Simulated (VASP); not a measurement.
Level of theory: PBE GGA with spin-orbit coupling, VASP's PBE PAW potentials (set 64) (plane waves; VASP).

VASP ran on this input.

KPOINTS_OPT:
```
k-points along high-symmetry lines
8
Line-mode
Reciprocal
  0.000000   0.000000   0.000000 ! GAMMA
  0.500000  -0.500000   0.500000 ! H

  0.500000  -0.500000   0.500000 ! H
 -0.000000   0.000000   0.500000 ! N

 -0.000000   0.000000   0.500000 ! N
  0.000000   0.000000   0.000000 ! GAMMA

  0.000000   0.000000   0.000000 ! GAMMA
  0.250000   0.250000   0.250000 ! P

  0.250000   0.250000   0.250000 ! P
  0.500000  -0.500000   0.500000 ! H

  0.250000   0.250000   0.250000 ! P
 -0.000000   0.000000   0.500000 ! N
```

**INCAR**
```
SYSTEM=Cs
LREAL=F   # projection in real space or not
ISMEAR=0   # Gaussian
LCHARG=F
ENCUT=400
GGA_COMPAT=F
ALGO=Normal
NELM=100   # most electronic steps
LMAXMIX=4   # l cut-off of mixed one-centre charges
LWAVE=F
LASPH=T
EDIFF=1E-6
PREC=Accurate
SIGMA=0.05
LSORBIT=T
GGA=PE
MAGMOM=0 0 0
```

### POSCAR
```
Cs
1
   -3.0731853690     3.0731853690     3.0731853690
    3.0731853690    -3.0731853690     3.0731853690
    3.0731853690     3.0731853690    -3.0731853690
Cs
1
Direct
  0.0000000000   0.0000000000   0.0000000000
```

File KPOINTS:
```
Automatic mesh
0
Gamma
8 8 8
0 0 0
```

POTCAR, in this order: Cs_sv (PBE.64 set). Program: vasp_ncl.

Output of the run:

File OSZICAR:
```
       N       E                     dE             d eps       ncg     rms          rms(c)
DAV:   1     0.580496959031E+02    0.58050E+02   -0.25723E+03   928   0.673E+02
DAV:   2     0.659887219521E+01   -0.51451E+02   -0.49377E+02  1408   0.135E+02
DAV:   3    -0.856778737790E+00   -0.74557E+01   -0.74167E+01  1168   0.543E+01
DAV:   4    -0.100559827869E+01   -0.14882E+00   -0.14879E+00  1256   0.924E+00
DAV:   5    -0.100669525947E+01   -0.10970E-02   -0.10970E-02  1272   0.795E-01    0.331E-01
DAV:   6    -0.100706479671E+01   -0.36954E-03   -0.13456E-03  1240   0.237E-01    0.203E-01
DAV:   7    -0.100739129290E+01   -0.32650E-03   -0.36316E-04  1168   0.122E-01    0.107E-01
DAV:   8    -0.100792237134E+01   -0.53108E-03   -0.13786E-03  1104   0.244E-01    0.259E-02
DAV:   9    -0.100797204503E+01   -0.49674E-04   -0.68521E-05  1160   0.559E-02    0.510E-03
DAV:  10    -0.100797328587E+01   -0.12408E-05   -0.54585E-06  1272   0.147E-02    0.235E-03
DAV:  11    -0.100797288358E+01    0.40230E-06   -0.70586E-07   952   0.470E-03
   1 F= -.10079729E+01 E0= -.10059034E+01  d E =-.413896E-02  mag=     0.0000     0.0000     0.0000
       N       E                     dE             ncg
       N       E                     dE             ncg
```

OUTCAR:
```
------------------------ aborting loop because EDIFF is reached ----------------------------------------
  FORCE on cell =-STRESS in cart. coord.  units (eV):
  Direction    XX          YY          ZZ          XY          YZ          ZX
  --------------------------------------------------------------------------------------
  Total        0.0028962      0.0028962      0.0028962      0.0000000     -0.0000000     -0.0000000
  in kB        0.0399679      0.0399679      0.0399679      0.0000000     -0.0000000     -0.0000000
  external PRESSURE =       0.0399679 kB  Pullay stress =       0.0000000 kB
  volume of cell :      116.10
      direct lattice vectors                 reciprocal lattice vectors
    -3.073185369  3.073185369  3.073185369     0.000000000  0.162697638  0.162697638
     3.073185369 -3.073185369  3.073185369     0.162697638  0.000000000  0.162697638
     3.073185369  3.073185369 -3.073185369     0.162697638  0.162697638  0.000000000
 POSITION                                       TOTAL-FORCE (eV/Angst)
 -----------------------------------------------------------------------------------
      0.00000      0.00000      0.00000        -0.000000      0.000000     -0.000000
 -----------------------------------------------------------------------------------
    total drift:                                0.000000      0.000000      0.000000
  FREE ENERGIE OF THE ION-ELECTRON SYSTEM (eV)
  ---------------------------------------------------
  free  energy   TOTEN  =        -1.0079728836 eV

  energy  without entropy=       -1.0038339252  energy(sigma->0) =       -1.00590340

 Ion:    1  E_soc:     -0.3267219
```
(Selected blocks of OUTCAR.)

OUTCAR:
```
 val. band max:        0.3414527199   @ k =   0.2500   0.1250   0.1250

 cond. band min:       0.4494205654   @ k =   0.2500   0.2500   0.0000


 Fermi energy:         0.4473862304

 k-point     1 :       0.0000    0.0000    0.0000
  band No.  band energies     occupation
      1     -23.4328      1.00000
      2     -23.4328      1.00000
      3     -11.2574      1.00000
      4     -11.2574      1.00000
      5      -9.6807      1.00000
      6      -9.6807      1.00000
      7      -9.6807      1.00000
      8      -9.6807      1.00000
      9      -1.2391      1.00000
     10      -1.2391      1.00000
     11       2.8969      0.00000
     12       2.8969      0.00000
     13       2.8969      0.00000
     14       2.8969      0.00000
     15       2.9434      0.00000
     16       2.9434      0.00000

 k-point     2 :       0.1250    0.0000    0.0000
  band No.  band energies     occupation
      1     -23.4319      1.00000
      2     -23.4319      1.00000
      3     -11.2640      1.00000
      4     -11.2640      1.00000
      5      -9.6977      1.00000
      6      -9.6977      1.00000
      7      -9.6840      1.00000
      8      -9.6840      1.00000
      9      -1.0690      1.00000
     10      -1.0690      1.00000
     11       2.7255      0.00000
     12       2.7255      0.00000
     13       2.7398      0.00000
     14       2.7398      0.00000
     15       3.0853      0.00000
     16       3.0853      0.00000

 k-point     3 :       0.2500    0.0000    0.0000
  band No.  band energies     occupation
      1     -23.4296      1.00000
      2     -23.4296      1.00000
      3     -11.2802      1.00000
      4     -11.2802      1.00000
      5      -9.7376      1.00000
      6      -9.7376      1.00000
      7      -9.6921      1.00000
      8      -9.6921      1.00000
      9      -0.5972      1.00000
     10      -0.5972      1.00000
     11       2.1575      0.00000
     12       2.1575      0.00000
     13       2.4120      0.00000
...
```

The crystal is Cs in the bcc structure. It was relaxed first. Cs is a metal: the apparent gap between the printed valence band maximum and conduction band minimum only reflects the finite 8×8×8 mesh.
